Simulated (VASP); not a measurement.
# SF₄: screened Coulomb integrals of an active space by constrained RPA

SF₄, molecule in box, 5 atoms in the cell. PBE, constrained RPA for the effective Coulomb interaction; PAW potentials F_GW, S_GW (PBE set).

Room added around the molecule (Å): 8; Target states: HOMO-1 to LUMO+1; Empty bands asked for: 317; Cutoff of the response function (eV): 80.

## Input

INCAR.step1:
```
ENCUT = 490
PREC = Accurate
ISMEAR = -1
SIGMA = 0.02
LASPH = True
EDIFF = 1E-7
GGA = PE
ALGO = Normal
NELM = 150
LWAVE = True
LCHARG = False
```

INCAR.step2, as INCAR.step1 but for:
```
- NELM = 150
+ NELM = 40
+ NELMIN = 12
+ NBANDS = 334
+ LOPTICS = True
```

INCAR.step3:
```
SYSTEM = SF4
ALGO = CRPA ; ENCUT = 490
ENCUTGW = 80 ; GGA = PE
ISMEAR = -1 ; LASPH = .TRUE.
LCHARG = .FALSE. ; LOCALIZED_BASIS = BLOCH
LWAVE = .FALSE. ; NBANDS = 336
NCRPA_BANDS = 16 17 18 19 ; NTARGET_STATES = 16 17 18 19
PREC = Accurate ; PRECFOCK = Fast
SIGMA = 0.02
```

KPOINTS:
```
k-points
0
Gamma
  1 1 1
```

POSCAR:
```
SF4
1.0
   10.9800000000      0.0000000000      0.0000000000
    0.0000000000      9.5900000000      0.0000000000
    0.0000000000      0.0000000000     10.0300000000
F S
4 1
Direct
    0.4444899800      0.4416788400      0.6012462600
    0.6355555600      0.4172784200      0.5333100700
    0.3644444400      0.4573931200      0.3987537400
    0.5320856100      0.5827215800      0.4281754800
    0.5014298700      0.4281856100      0.4600897300
```

Commands (each step's output is kept before the next begins):
```
cat potpaw_PBE.64/F_GW/POTCAR potpaw_PBE.64/S_GW/POTCAR > POTCAR
cp INCAR.step1 INCAR
mpirun -np 4 vasp_std > vasp.out
cp INCAR.step2 INCAR
mpirun -np 4 vasp_std > vasp.out
cp INCAR.step3 INCAR
mpirun -np 4 vasp_std > vasp.out
```

## Result

- Screened Coulomb integral, mean over all pairs of target states (eV): 7.90
- Bare Coulomb integral, mean over all pairs (eV): 9.53
- Screened exchange between different states, mean (eV): 0.31
- Bare exchange between different states, mean (eV): 0.48

Target levels:

| Band | Energy (eV) | Occupation |
|---|---|---|
| 16 | -9.34 | 1.00 |
| 17 | -7.86 | 1.00 |
| 18 | -2.62 | 0.00 |
| 19 | -0.48 | 0.00 |

Screened density-density integrals (eV):

| Band | 16 | 17 | 18 | 19 |
|---|---|---|---|---|
| 16 | 9.10 | 8.09 | 7.49 | 7.25 |
| 17 | 8.09 | 9.20 | 8.17 | 7.14 |
| 18 | 7.49 | 8.17 | 9.07 | 7.35 |
| 19 | 7.25 | 7.14 | 7.35 | 8.00 |

Screened exchange integrals (eV):

| Band | 16 | 17 | 18 | 19 |
|---|---|---|---|---|
| 16 | 9.10 | 0.24 | 0.29 | 0.12 |
| 17 | 0.24 | 9.20 | 0.69 | 0.24 |
| 18 | 0.29 | 0.69 | 9.07 | 0.29 |
| 19 | 0.12 | 0.24 | 0.29 | 8.00 |

Bare density-density integrals (eV):

| Band | 16 | 17 | 18 | 19 |
|---|---|---|---|---|
| 16 | 11.60 | 10.01 | 8.32 | 8.36 |
| 17 | 10.01 | 11.62 | 9.81 | 8.35 |
| 18 | 8.32 | 9.81 | 11.50 | 9.05 |
| 19 | 8.36 | 8.35 | 9.05 | 10.03 |

VASP 6.6.1 took 191 s on 4 cores (Intel Xeon Platinum 8259CL @ 2.50GHz (Skylake/Cascade Lake)), a shared host.
